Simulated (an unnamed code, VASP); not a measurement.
## TiC (TiC strained to the junction's net): VASP beside the unnamed code

Wanted: the spread between two codes on one cell, functional and k mesh. The cell is generated by rule, not measured, and may not be a known phase. The structure shown is the end of the unnamed-code relaxation below.

Method: plane waves, with VASP 6.6.1 beside it; PBE, in the unnamed code.

**1. Set-up**

It takes space group R-3m (No. 166, trigonal). Conventional cell: a = 3.076 Å, b = 3.076 Å, c = 7.488 Å, α = 90.00°, β = 90.00°, γ = 120.00°. Nearest to Ti lie 6 C at 2.17 Å. C has 6 Ti at 2.17 Å nearest. Farther neighbours are not listed.

**2. The unnamed code: relaxation, PBE**

The unnamed code runs on its default PAW (the set named soft_2) files.

This run makes the geometry at which the two programs are then compared.

Contents of input.yaml:

```yaml
crystal:
  lattice:
    - [3.076, 0.0, 0.0]
    - [-1.538, 2.663894142, 0.0]
    - [0.0, 0.0, 7.4753846804]
  atoms:
    - { symbol: Ti, position: [0.0, 0.0, 0.0] }
    - { symbol: C, position: [0.3333333333, 0.6666666667, 0.1666666667] }
    - { symbol: Ti, position: [0.6666666667, 0.3333333333, 0.3333333333] }
    - { symbol: C, position: [0.0, 0.0, 0.5] }
    - { symbol: Ti, position: [0.3333333333, 0.6666666667, 0.6666666667] }
    - { symbol: C, position: [0.6666666667, 0.3333333333, 0.8333333333] }
kpoints:
  mp_grid: { grid: [12, 12, 4] }
scf:
  occupations: { method: fermi_dirac, width: 0.1 }
  max_iter: 150
hamiltonian:
  xc: pbe
relax:
  f_tol: 0.01
  max_steps: 40
  cell: { fix: [a, b, angles] }
```

Command:

```bash
dft run input.yaml --threads 4 --pin off --max-ram 12288MiB --backend cpu --events-out ev --progress --plain --runs-dir out
```

Numbers of over 12 decimals in the logs are rounded to 6 here.

The log of the run:

```text
Engine: dft, aarch64-unknown-linux-gnu
Pseudopotentials: kind: paw
Pseudopotential: Ti, paw, valence charge 12, recommended cutoff 420 eV (normal), Ti.paw
Pseudopotential: C, paw, valence charge 4, recommended cutoff 420 eV (normal), C.paw
Functional definition: PBE
  parameter kappa = 0.804
  parameter beta = 0.066725
  exchange = pbe_x(kappa = kappa, mu = beta*pi^2/3)
  correlation = pbe_c(beta = beta)
Crystal: 6 atoms, lattice volume = 61.254 Å³
Basis set: ecut = 420 eV, 1213 PW (Γ), exchange–correlation on 48×48×100 points (8 copies of the dense FFT grid, shifted against one another)
Bands: 30, of which v1, the nominal top of the filled ones, is band 24 counted from 1 (23 counted from 0)
Symmetry: 36 space group operations
Space group: R-3m (ITA 166), of the structure as read, at distance tolerance 3.9e-5 Å
k-points: 69 of 576
Non-local potential: Ti, projectors of the file, l = 0: 3, l = 1: 2, l = 2: 3, l = 3: 1
Non-local potential: C, projectors of the file, l = 0: 2, l = 1: 2, l = 2: 1
PAW form: soft (Blöchl's): semilocal exchange-correlation on the pseudo side does not see the compensation charge
PAW one-centre angular grid: Ti, 590 points (default); XC on 64 Gauss nodes
PAW one-centre angular grid: C, 110 points (default); XC on 64 Gauss nodes
Initial density: superposition of atomic densities (neutral atoms: chi_scale 0, normalization atom), corrected by the library's trained network
Initial wavefunctions: pseudopotential atomic-orbital guess
Functional: x = pbe(κ = 0.804, μ = 0.219515), c = pbe(β = 0.066725)
SCF iter   1: F=—  HF=-8256.828876 eV  |F-HF|=—  |Δ(HF+E_count)|=         —  Δρ=3.69e-3  dr2=5.73e-3  ethr=1.77e-3  ⟨swp⟩=4.0  Hψ=7712  notcnv=0
preconditioner: auto → Kerker (q_TF=auto, 2.620 Å⁻¹)  [metal: Δε(μ)=0.030 eV  Ē_g=6.736 eV  σ=0.100 eV  W_gap=0.08  n_scr=24 (ndim 8)  ℏωp=23.2 eV  f_vac=0.000  D(μ)=0.88/eV (n_scr^D=2)]
SCF iter   2: F=—  HF=-8256.827680 eV  |F-HF|=—  |Δ(HF+E_count)|=   1.20e-3  Δρ=1.76e-3  dr2=8.62e-4  ethr=1.19e-5  ⟨swp⟩=2.3  Hψ=3235  notcnv=0
SCF iter   3: F=—  HF=-8256.827721 eV  |F-HF|=—  |Δ(HF+E_count)|=   4.08e-5  Δρ=9.82e-4  dr2=2.85e-4  ethr=1.80e-6  ⟨swp⟩=2.2  Hψ=2495  notcnv=0
SCF iter   4: F=—  HF=-8256.827729 eV  |F-HF|=—  |Δ(HF+E_count)|=   7.92e-6  Δρ=1.24e-4  dr2=7.38e-6  ethr=5.94e-7  ⟨swp⟩=2.4  Hψ=2718  notcnv=0
SCF iter   5: F=—  HF=-8256.827711 eV  |F-HF|=—  |Δ(HF+E_count)|=   1.82e-5  Δρ=2.36e-5  dr2=1.87e-7  ethr=1.54e-8  ⟨swp⟩=2.0  Hψ=2895  notcnv=0
SCF iter   6: F=-8256.827711 eV  HF=-8256.827711 eV  |F-HF|=1.65e-9  |Δ(HF+E_count)|=   7.29e-9  Δρ=7.47e-6  dr2=2.21e-8  ethr=2.08e-10  ⟨swp⟩=4.0  Hψ=6169  notcnv=0
SCF 1 converged in 6 iterations: F = -8256.827711 eV  dr2 = 2.21e-8
  greatest PAW one-centre occupation: 0.999 electrons in one spin orbital (limit 2), on the Ti atom at site 4 (counted from 0), in its partial waves of l = 0
relax step   1: F+E_penalty+E_count = -8256.82771062 eV  Δ(F+E_penalty+E_count) = +0.000e0 eV  max|allowed force component| = 8.537e-26 eV/Å  Δτ_max = 0.0000 Å  P = -0.951 GPa  Ω = 61.254 Å³  fix = [a, b, alpha, beta, gamma]  reactions: a -1.830, b -1.830 GPa  (6 SCF iters, dr2 threshold 1.00e-7 eV, accepted)
[...]
relax step   2: F+E_penalty+E_count = -8256.82772902 eV  Δ(F+E_penalty+E_count) = -1.840e-5 eV  max|allowed force component| = 1.117e-25 eV/Å  Δτ_max = 0.0000 Å  P = -1.494 GPa  Ω = 61.389 Å³  energy of the carried Pulay correction = -2.254e-4 eV  fix = [a, b, alpha, beta, gamma]  reactions: a -2.128, b -2.128 GPa  (4 SCF iters, dr2 threshold 6.00e-7 eV, accepted)
[...]
relax step   3: F+E_penalty+E_count = -8256.82779881 eV  Δ(F+E_penalty+E_count) = -6.979e-5 eV  max|allowed force component| = 7.640e-26 eV/Å  Δτ_max = 0.0000 Å  P = -1.377 GPa  Ω = 61.360 Å³  energy of the carried Pulay correction = -1.764e-4 eV  fix = [a, b, alpha, beta, gamma]  reactions: a -2.064, b -2.064 GPa  (3 SCF iters, dr2 threshold 1.27e-7 eV, accepted)
[...]
relax step   4: F+E_penalty+E_count = -8256.82799582 eV  Δ(F+E_penalty+E_count) = -1.970e-4 eV  max|allowed force component| = 3.519e-28 eV/Å  Δτ_max = 0.0000 Å  P = -1.373 GPa  Ω = 61.360 Å³  fix = [a, b, alpha, beta, gamma]  reactions: a -2.062, b -2.062 GPa  stress off target by 5.72e-3 GPa on what of the cell is left free  SCF on the basis re-selected at this cell (its energy is not comparable with the rows above)  (5 SCF iters)
basis re-selected at this cell: Δ(F+E_penalty+E_count) = -1.970e-4 eV, ΔP = +0.004 GPa vs the last step (what re-selecting the basis moved, of the pressure what is left beyond the Pulay correction that the steps carried, after the strain that the cell walked since its last selection, with what the two solves' SCF thresholds leave and, on support functions, any second-order correction that the steps lacked; it is no measure of the basis error at this ecutwfc). The dense FFT grid was sized anew with the basis: this SCF ran on 24×24×54 points, the steps before it on 24×24×50, so part of this shift can come from that change (see relax.cell in the input reference). [rest of the remark cut]
SCF converged after 5 iterations
Free energy (F): -8256.827996 eV
Harris-Foulkes:  -8256.827996 eV  (|F-HF|=5.46e-12)
Internal energy: -8256.798221 eV  (E = F + TS)
E sigma→0 (E₀):  -8256.813108 eV
Entropy (-TS):   -0.029775 eV (-4.963 meV/atom)
Fermi energy:    14.594438 eV
--- Per-component energies (eV) ---
  E_band       = -338.366773
  E_kinetic    = 1085.760465
  E_local      = -2338.281878  (includes V_loc(G=0)·N_el)
  E_nonlocal   = 95.793379
  E_hartree    = 947.818342
  E_xc         = -441.897454
  E_vxc        = -551.814733  (∫ρ·V_xc dr)
  E_paw        = -3435.570505  (= ΣΔE_a)
  E_vpaw       = -525.461243  (= ΣTr[D̂ρ^β])
  E_aug_tail   = 0.000508  (compensation charges beyond the density's cutoff)
  E_ewald      = -4170.421077
  E_smearing   = -0.029775  (= −TS)
  E_closure    = -0.000000  (closes the sum)
  Σ components = -8256.827996   (vs F -8256.827996, Δ=0.00e0)
--- Forces (eV/Å), atoms counted from 1 ---
  atom   1  Ti    -0.00000000     0.00000000     0.00000000
  atom   2  C     -0.00000000     0.00000000     0.00000000
  atom   3  Ti    -0.00000000     0.00000000     0.00000000
  atom   4  C     -0.00000000     0.00000000     0.00000000
  atom   5  Ti     0.00000000     0.00000000     0.00000000
  atom   6  C     -0.00000000     0.00000000    -0.00000000
  max |Σ_I F_I| component: 1.38e-27 eV/Å
--- Stress (GPa, compression-positive) ---
       -2.062459      -0.000000       0.000000
        0.000000      -2.062459       0.000000
        0.000000       0.000000       0.005722
  P = ⅓ Tr σ = -1.3731 GPa (-13.731 kbar)
--- Relaxed structure (3 steps of the walk, 3 accepted, 1 SCFs on fresh bases) ---
  F+E_penalty+E_count = -8256.82799582 eV   max|allowed force component| = 3.519e-28 eV/Å   (the final SCF, on the basis selected at the relaxed cell)
  cell:  # Å, volume = 61.3595 Å³
    - [3.076000, 0, 0]
    - [-1.538000, 2.663894, 0]
    - [0, 0, 7.488219]
  atoms:
    - { symbol: Ti, position: [0, 0, 0] }
    - { symbol: C, position: [0.333333, 0.666667, 0.166667] }
    - { symbol: Ti, position: [0.666667, 0.333333, 0.333333] }
    - { symbol: C, position: [0, 0, 0.5] }
    - { symbol: Ti, position: [0.333333, 0.666667, 0.666667] }
    - { symbol: C, position: [0.666667, 0.333333, 0.833333] }
```

Elapsed: 5.5 s, on 4 threads of Arm Neoverse V2, shared host; peak memory 0.43 GiB.

The column dr2 measures how far the density is from self-consistency, as an energy; F and HF (Harris–Foulkes) agree once it is small.

**3. VASP: single point, PBE**

The same cell, functional, mesh and smearing now go to VASP, with its own data sets.

Lines of VASP's logs that name or quote its potential files are left out.

Contents of INCAR:

```
SYSTEM = TiC
PREC = Accurate
ENCUT = 600
EDIFF = 1E-06
NELM = 120
ISMEAR = -1
SIGMA = 0.1
LREAL = .FALSE.
ALGO = Normal
GGA = PE
NBANDS = 30
LASPH = .TRUE.
LORBIT = 11
LWAVE = .FALSE.
LCHARG = .FALSE.
ISIF = 2
GGA_COMPAT = .FALSE.
KPAR = 2
```

Contents of POSCAR:

```
TiC
1.0
    3.0760000000      0.0000000000      0.0000000000
   -1.5380000000      2.6638941420      0.0000000000
    0.0000000000      0.0000000000      7.4882188903
Ti C
3 3
Direct
    0.0000000000      0.0000000000      0.0000000000
    0.6666666667      0.3333333333      0.3333333333
    0.3333333333      0.6666666667      0.6666666667
    0.3333333333      0.6666666667      0.1666666667
    0.0000000000      0.0000000000      0.5000000000
    0.6666666667      0.3333333333      0.8333333333
```

Contents of KPOINTS:

```
Automatic mesh
0
Gamma
12 12 4
0 0 0
```

PAW data sets: Ti_sv and C (PBE family, release 64).

Command:

```bash
mpirun -np 2 vasp_std
```

The log of the run:

```text
[banner, memory and clock lines left out]
running    2 mpi-ranks, on    1 nodes
 distrk:  each k-point on    1 cores,    2 groups
 distr:  one band on    1 cores,    1 groups

 POSCAR found type information on POSCAR TiC
 POSCAR found :  2 types and       6 ions
 LDA part: xc-table for (Slater+PW92), standard interpolation
 POSCAR, INCAR and KPOINTS ok, starting setup
 FFT: planning ... GRIDC
 FFT: planning ... GRID_SOFT
 FFT: planning ... GRID
 WAVECAR not read
 entering main loop
       N       E                     dE             d eps       ncg     rms          rms(c)
DAV:   1     0.628984596935E+03    0.62898E+03   -0.25878E+04  4140   0.215E+03
DAV:   2     0.257087356029E+02   -0.60328E+03   -0.58578E+03  4152   0.604E+02
DAV:   3    -0.664689781846E+02   -0.92178E+02   -0.88481E+02  7200   0.189E+02
DAV:   4    -0.727436965378E+02   -0.62747E+01   -0.62476E+01  6148   0.479E+01
DAV:   5    -0.730141780728E+02   -0.27048E+00   -0.27036E+00  6160   0.909E+00    0.314E+01
DAV:   6    -0.577391805697E+02    0.15275E+02   -0.14592E+02  5848   0.846E+01    0.115E+01
DAV:   7    -0.561779108044E+02    0.15613E+01   -0.22083E+01  5770   0.316E+01    0.712E+00
DAV:   8    -0.561551923487E+02    0.22718E-01   -0.17920E+00  5618   0.110E+01    0.162E+00
DAV:   9    -0.561368169427E+02    0.18375E-01   -0.29481E-01  6020   0.441E+00    0.852E-01
DAV:  10    -0.561450925273E+02   -0.82756E-02   -0.55747E-02  5332   0.240E+00    0.634E-01
DAV:  11    -0.561425721407E+02    0.25204E-02   -0.17395E-02  5468   0.133E+00    0.541E-02
DAV:  12    -0.561426435862E+02   -0.71445E-04   -0.13472E-03  6428   0.248E-01    0.796E-02
DAV:  13    -0.561425793803E+02    0.64206E-04   -0.49254E-04  5936   0.155E-01    0.141E-02
DAV:  14    -0.561425813031E+02   -0.19228E-05   -0.40764E-05  6298   0.447E-02    0.102E-02
DAV:  15    -0.561425789744E+02    0.23286E-05   -0.17606E-05  5462   0.279E-02    0.483E-03
DAV:  16    -0.561425789857E+02   -0.11273E-07   -0.60614E-07  3134   0.719E-03
   1 F= -.56142579E+02 E0= -.56127631E+02  d E =-.298951E-01
```

Parts of OUTCAR (step 3):

```text
ion  position               nearest neighbor table
   1  0.000  0.000  0.000-   4 2.17   6 2.17   4 2.17   6 2.17   6 2.17   4 2.17
   2  0.667  0.333  0.333-   4 2.17   4 2.17   5 2.17   4 2.17   5 2.17   5 2.17
   3  0.333  0.667  0.667-   6 2.17   6 2.17   5 2.17   6 2.17   5 2.17   5 2.17
   4  0.333  0.667  0.167-   2 2.17   2 2.17   1 2.17   2 2.17   1 2.17   1 2.17
   5  0.000  0.000  0.500-   2 2.17   3 2.17   3 2.17   2 2.17   2 2.17   3 2.17
   6  0.667  0.333  0.833-   3 2.17   3 2.17   1 2.17   3 2.17   1 2.17   1 2.17

  LATTYP: Found a hexagonal cell.
 ALAT       =     3.0760000000
 C/A-ratio  =     2.4344014598

 Subroutine GETGRP returns: Found 12 space group operations
 (whereof 12 operations were pure point group operations)

The static configuration has the point symmetry D_3d.

 Found     69 irreducible k-points:

   k-points           NKPTS =     69   k-points in BZ     NKDIM =     69   number of bands    NBANDS=     30

   dimension x,y,z NGX =    28 NGY =   28 NGZ =   60
   dimension x,y,z NGXF=    56 NGYF=   56 NGZF=  120

   ENCUT  =  600.0 eV  44.10 Ry    6.64 a.u.   6.14  6.14 14.96*2*pi/ulx,y,z

   NELECT =      48.0000    total number of electrons

 k-points in reciprocal lattice and weights: Automatic mesh
   0.00000000  0.00000000  0.00000000       0.002
   0.08333333  0.00000000  0.00000000       0.010
   0.16666667  0.00000000  0.00000000       0.010
   0.25000000  0.00000000  0.00000000       0.010
   0.33333333  0.00000000  0.00000000       0.010
   0.41666667  0.00000000  0.00000000       0.010
   0.50000000  0.00000000  0.00000000       0.005
   0.08333333  0.08333333  0.00000000       0.010
   0.16666667  0.08333333  0.00000000       0.021
[...]
0.33333333  0.25000000  0.50000000       0.021
   0.33333333  0.33333333  0.50000000       0.003

 average (electrostatic) potential at core
       1 -71.2849       2 -71.2849       3 -71.2849       4 -44.5040       5 -44.5040
       6 -44.5040

 E-fermi :   9.3483

 k-point     1 :       0.0000    0.0000    0.0000
  band No.  band energies     occupation
    ...
     17       5.2536      2.00000
     18       6.9658      2.00000
     19       6.9658      2.00000
     20       6.9659      2.00000
     21       6.9659      2.00000
     22      10.0041      0.00283
     23      10.0041      0.00283
     24      10.0624      0.00158
     25      10.9845      0.00000
     26      10.9845      0.00000
    ...

 k-point     2 :       0.0833    0.0000    0.0000
  band No.  band energies     occupation
    ...
     18       6.8320      2.00000
     19       6.8533      2.00000
     20       7.0532      2.00000
     21       7.1846      2.00000
     22       9.3857      0.81480
     23       9.6206      0.12327
     24       9.6341      0.10844
     25      10.1603      0.00059
     26      10.5980      0.00001
     27      11.1970      0.00000
    ...

 k-point     3 :       0.1667    0.0000    0.0000
  band No.  band energies     occupation
    ...
     20       6.9080      2.00000
     21       7.5337      2.00000
     22       8.0899      1.99999
     23       8.6541      1.99807
     24       8.8646      1.98426
     25      10.2854      0.00017
     26      10.6349      0.00001
     27      10.8300      0.00000
     28      11.3175      0.00000
     29      11.8443      0.00000
    ...

  Total       -0.7435158     -0.7435158      0.0450644      0.0000000      0.0000000      0.0000000
  in kB      -19.4141763    -19.4141763      1.1766913      0.0000000      0.0000000      0.0000000
  external PRESSURE =     -12.5505538 kB  Pullay stress =       0.0000000 kB

  energy-cutoff  :      600.00
  volume of cell :       61.36
      direct lattice vectors                 reciprocal lattice vectors
     3.076000000  0.000000000  0.000000000     0.325097529  0.187695146  0.000000000
    -1.538000000  2.663894142  0.000000000     0.000000000  0.375390292  0.000000000
     0.000000000  0.000000000  7.488218890     0.000000000  0.000000000  0.133543105

 POSITION                                       TOTAL-FORCE (eV/Angst)
 -----------------------------------------------------------------------------------
      0.00000      0.00000      0.00000         0.000000     -0.000000     -0.000000
      1.53800      0.88796      2.49607         0.000000      0.000000      0.000000
     -0.00000      1.77593      4.99215        -0.000000     -0.000000     -0.000000
     -0.00000      1.77593      1.24804         0.000000     -0.000000     -0.000000
      0.00000      0.00000      3.74411         0.000000     -0.000000     -0.000000
      1.53800      0.88796      6.24018        -0.000000      0.000000      0.000000
 -----------------------------------------------------------------------------------
    total drift:                               -0.000000      0.000000      0.000000

  FREE ENERGIE OF THE ION-ELECTRON SYSTEM (eV)
  ---------------------------------------------------
  free  energy   TOTEN  =       -56.1425789857 eV

  energy  without entropy=      -56.1126839169  energy(sigma->0) =      -56.12763145

 total charge
# of ion       s       p       d       tot
------------------------------------------
    1        2.197   6.243   1.943  10.384
    2        2.197   6.243   1.943  10.384
    3        2.197   6.243   1.943  10.384
    4        0.894   1.501   0.000   2.395
    5        0.894   1.501   0.000   2.395
    6        0.894   1.501   0.000   2.395
--------------------------------------------------
tot          9.273  23.232   5.830  38.335

[... 3 further parts left out ...]
```

The run ends at a pressure of -1.26 GPa.

**4. Side by side**

Known differences besides the potentials themselves: the cutoff is 420 eV in the unnamed code and 600 eV in VASP; the unnamed code's pressure holds a Pulay correction, VASP's none. Total energies have different zeros and are not compared.

The two programs side by side:

```
      quantity  unnamed  VASP  difference
pressure (GPa)   -1.37  -1.26       -0.12
```

**5. What came out**

```yaml
difference_in_pressure_single_point_pbe: -0.12 GPa
```

What this shows: The difference in pressure is -0.12 GPa (single point, PBE), within the 1 GPa picked in this series as the mark of a large difference. Such differences can come from data sets, numerical settings and the points named under the comparisons, not from the functional's error against experiment.

[Lines on the potential files, build, host, timing and source positions are cut from VASP's logs without a mark.]

[Logs are printed without paths, hosts, clocks, repeated set-up lines and the standing remarks that a program may print on its own settings, such as how far it seeks lower states.]

[Hosts, paths, dates, database ids (printed as entryN), source tags and the programs' standing remarks are cut or masked in the printed files.]

[VASP runs that did not converge can be left out without a line of their own.]
